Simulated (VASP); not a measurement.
Level of theory: modified Becke-Johnson potential (mBJ), VASP's PBE PAW potentials (set 64) (plane waves; VASP).

VASP input:

POSCAR:
```
Ga7InP8
1
    0.0000000000     5.5624096636     5.5624096636
    5.5624096636     0.0000000000     5.5624096636
    5.5624096636     5.5624096636     0.0000000000
In P Ga
1 8 7
Direct
  0.0000000000   0.0000000000   0.0000000000
  0.1300357079   0.1300357079   0.1300357079
  0.1300357079   0.1300357079   0.6098928764
  0.1300357079   0.6098928764   0.1300357079
  0.1249093237   0.6250302255   0.6250302255
  0.6098928764   0.1300357079   0.1300357079
  0.6250302255   0.1249093237   0.6250302255
  0.6250302255   0.6250302255   0.1249093237
  0.6250302255   0.6250302255   0.6250302255
  0.0002203133   0.0002203133   0.4997796867
  0.0002203133   0.4997796867   0.0002203133
  0.0002203133   0.4997796867   0.4997796867
  0.4997796867   0.0002203133   0.0002203133
  0.4997796867   0.0002203133   0.4997796867
  0.4997796867   0.4997796867   0.0002203133
  0.5000000000   0.5000000000   0.5000000000
```

KPOINTS:
```
Automatic mesh
0
Gamma
4 4 4
0 0 0
```

INCAR:
```
SYSTEM = Ga7InP8
PREC = Accurate
ENCUT = 400
EDIFF = 1E-6
NELM = 200
ALGO = Normal
LREAL = Auto
LASPH = .TRUE.
ISMEAR = 0
SIGMA = 0.05
METAGGA = MBJ
LMIXTAU = .TRUE.
LMAXMIX = 4
LWAVE = .FALSE.
LCHARG = .FALSE.
ISIF = 0
```

POTCAR, in this order: In_d P Ga_d (PBE.64 set). Program: vasp_std. Read from the step before: WAVECAR.

Output

**OSZICAR**
```
       N       E                     dE             d eps       ncg     rms          rms(c)
DAV:   1     0.122200187909E+04    0.12220E+04   -0.15168E+01  1904   0.277E+01    0.406E+00
DAV:   2     0.122092553791E+04   -0.10763E+01   -0.13327E+01  1384   0.151E+01    0.822E+00
DAV:   3     0.122174965704E+04    0.82412E+00   -0.10359E+00  1712   0.499E+00    0.752E+00
DAV:   4     0.122335233664E+04    0.16027E+01   -0.24639E-01  1438   0.232E+00    0.621E+00
DAV:   5     0.122776732948E+04    0.44150E+01   -0.92944E-01  1462   0.331E+00    0.183E+00
DAV:   6     0.122889249242E+04    0.11252E+01   -0.75095E-01  1376   0.296E+00    0.126E+00
DAV:   7     0.122910749774E+04    0.21501E+00   -0.40294E-02  1900   0.826E-01    0.119E+00
DAV:   8     0.122909202621E+04   -0.15472E-01   -0.20761E-03  1552   0.314E-01    0.135E+00
DAV:   9     0.122922603499E+04    0.13401E+00   -0.21304E-02  1464   0.104E+00    0.447E-01
DAV:  10     0.122929131958E+04    0.65285E-01   -0.18250E-02  1576   0.543E-01    0.255E-01
DAV:  11     0.122935376791E+04    0.62448E-01   -0.45887E-03  1518   0.371E-01    0.215E-01
DAV:  12     0.122938259263E+04    0.28825E-01   -0.35679E-04  1788   0.100E-01    0.214E-01
DAV:  13     0.122942911088E+04    0.46518E-01   -0.42142E-04  1572   0.181E-01    0.174E-01
DAV:  14     0.122946271802E+04    0.33607E-01   -0.13423E-03  1448   0.209E-01    0.142E-01
DAV:  15     0.122949120059E+04    0.28483E-01   -0.46808E-04  1586   0.163E-01    0.827E-02
DAV:  16     0.122949949808E+04    0.82975E-02   -0.13182E-04  1676   0.587E-02    0.523E-02
DAV:  17     0.122948801435E+04   -0.11484E-01   -0.25568E-05  1538   0.472E-02    0.365E-02
DAV:  18     0.122949734381E+04    0.93295E-02   -0.64610E-05  1462   0.570E-02    0.366E-02
DAV:  19     0.122949532906E+04   -0.20147E-02   -0.46819E-05  1816   0.748E-02    0.275E-02
DAV:  20     0.122948274904E+04   -0.12580E-01   -0.57618E-05  1468   0.362E-02    0.153E-02
DAV:  21     0.122946784009E+04   -0.14909E-01   -0.22978E-05  1442   0.143E-02    0.211E-02
DAV:  22     0.122947179491E+04    0.39548E-02   -0.11503E-05  1188   0.161E-02    0.140E-02
DAV:  23     0.122947880179E+04    0.70069E-02   -0.77626E-06  1188   0.221E-02    0.819E-03
DAV:  24     0.122947943521E+04    0.63342E-03   -0.10493E-06   892   0.517E-03    0.624E-03
DAV:  25     0.122948021915E+04    0.78394E-03   -0.78134E-07   878   0.433E-03    0.370E-03
DAV:  26     0.122947998517E+04   -0.23398E-03   -0.42300E-07   822   0.409E-03    0.310E-03
DAV:  27     0.122948176253E+04    0.17774E-02   -0.12319E-07   814   0.190E-03    0.257E-03
DAV:  28     0.122948250724E+04    0.74471E-03   -0.12977E-07   814   0.174E-03    0.170E-03
DAV:  29     0.122948269418E+04    0.18694E-03   -0.71298E-08   814   0.135E-03    0.867E-04
DAV:  30     0.122948233369E+04   -0.36049E-03   -0.64196E-08   814   0.161E-03    0.107E-03
DAV:  31     0.122948223108E+04   -0.10261E-03   -0.28786E-08   814   0.101E-03    0.105E-03
DAV:  32     0.122948221050E+04   -0.20586E-04   -0.12051E-08   814   0.555E-04    0.114E-03
DAV:  33     0.122948221988E+04    0.93868E-05   -0.76922E-09   814   0.449E-04    0.120E-03
DAV:  34     0.122948248418E+04    0.26430E-03   -0.59847E-09   814   0.402E-04    0.632E-04
DAV:  35     0.122948259595E+04    0.11177E-03   -0.76126E-09   814   0.403E-04    0.378E-04
DAV:  36     0.122948248862E+04   -0.10733E-03   -0.41633E-09   814   0.546E-04    0.199E-04
DAV:  37     0.122948246268E+04   -0.25939E-04   -0.18383E-09   814   0.221E-04    0.188E-04
DAV:  38     0.122948247486E+04    0.12173E-04   -0.76162E-10   814   0.149E-04    0.178E-04
DAV:  39     0.122948247533E+04    0.46983E-06   -0.45177E-10   814   0.939E-05
   1 F= 0.12294825E+04 E0= 0.12294825E+04  d E =-.213622E-15
```

File OUTCAR:
```
------------------------ aborting loop because EDIFF is reached ----------------------------------------
  volume of cell :      344.21
      direct lattice vectors                 reciprocal lattice vectors
     0.000000000  5.562409664  5.562409664    -0.089889100  0.089889100  0.089889100
     5.562409664  0.000000000  5.562409664     0.089889100 -0.089889100  0.089889100
     5.562409664  5.562409664  0.000000000     0.089889100  0.089889100 -0.089889100
 POSITION                                       TOTAL-FORCE (eV/Angst)
 -----------------------------------------------------------------------------------
      0.00000      0.00000      0.00000         0.000000     -0.000000     -0.000000
      1.44662      1.44662      1.44662        -0.038041     -0.038041     -0.038041
      4.11579      4.11579      1.44662         0.038041      0.038041     -0.038041
      4.11579      1.44662      4.11579         0.038041     -0.038041      0.038041
      6.95335      4.17147      4.17147        -0.014680      0.014680      0.014680
      1.44662      4.11579      4.11579        -0.038041      0.038041      0.038041
      4.17147      6.95335      4.17147         0.014680     -0.014680      0.014680
      4.17147      4.17147      6.95335         0.014680      0.014680     -0.014680
      6.95335      6.95335      6.95335        -0.014680     -0.014680     -0.014680
      2.78120      2.78120      0.00245         0.000000     -0.000000      0.557339
      2.78120      0.00245      2.78120         0.000000      0.557339     -0.000000
      5.55996      2.78120      2.78120        -0.557339     -0.000000     -0.000000
      0.00245      2.78120      2.78120         0.557339     -0.000000     -0.000000
      2.78120      5.55996      2.78120         0.000000     -0.557339     -0.000000
      2.78120      2.78120      5.55996         0.000000     -0.000000     -0.557339
      5.56241      5.56241      5.56241        -0.000000     -0.000000     -0.000000
 -----------------------------------------------------------------------------------
    total drift:                                0.000839      0.000839      0.000834
  FREE ENERGIE OF THE ION-ELECTRON SYSTEM (eV)
  ---------------------------------------------------
  free  energy   TOTEN  =      1229.4824753272 eV

  energy  without entropy=     1229.4824753272  energy(sigma->0) =     1229.48247533

     CMBJ =    1.0000

     CMBJA=   -0.0120

     CMBJB=    1.0230

     CMBJE=    0.5000

    CMBJ =    1.2172
```
(Selected blocks of OUTCAR.)

### OUTCAR
```
 val. band max:        4.3198249304   @ k =   0.0000   0.0000   0.0000

 cond. band min:       6.5938009802   @ k =   0.0000   0.0000   0.0000


 Fermi energy:         4.5908705400

 k-point     1 :       0.0000    0.0000    0.0000
  band No.  band energies     occupation
      1     -10.4308      2.00000
      2     -10.4308      2.00000
      3     -10.4308      2.00000
      4     -10.3985      2.00000
      5     -10.3985      2.00000
      6     -10.3985      2.00000
      7     -10.3955      2.00000
      8     -10.3336      2.00000
      9     -10.3336      2.00000
     10     -10.3334      2.00000
     11     -10.3144      2.00000
     12     -10.3143      2.00000
     13     -10.3143      2.00000
     14     -10.3120      2.00000
     15     -10.3120      2.00000
     16     -10.3080      2.00000
     17     -10.3080      2.00000
     18     -10.3078      2.00000
     19     -10.2812      2.00000
     20     -10.2810      2.00000
     21     -10.2810      2.00000
     22     -10.2444      2.00000
     23     -10.2444      2.00000
     24     -10.2251      2.00000
     25     -10.2188      2.00000
     26     -10.2188      2.00000
     27     -10.2070      2.00000
     28     -10.2069      2.00000
     29     -10.2069      2.00000
     30     -10.2003      2.00000
     31     -10.2003      2.00000
     32     -10.2003      2.00000
     33     -10.1937      2.00000
     34     -10.1904      2.00000
     35     -10.1904      2.00000
     36      -9.9924      2.00000
     37      -9.9923      2.00000
     38      -9.9919      2.00000
     39      -9.8073      2.00000
     40      -9.8072      2.00000
     41      -7.6094      2.00000
     42      -5.7638      2.00000
     43      -5.7638      2.00000
     44      -5.7638      2.00000
     45      -5.7389      2.00000
     46      -4.9649      2.00000
     47      -4.9647      2.00000
     48      -4.9647      2.00000
     49      -1.9065      2.00000
     50      -1.9065      2.00000
     51      -1.7889      2.00000
...
```

mBJ is a potential without an energy functional, so only the levels count. Unless said otherwise, spin-orbit coupling is left out, though it shifts the bands of the heavy elements here.

The cell's shape comes from a PBE relaxation. It is an ordered 2×2×2 supercell of zinc blende, a model of the GaP-InP alloy. The X and L points of the primitive cell fold onto Γ here, so band edges that both lie at Γ don't show that the gap is direct.
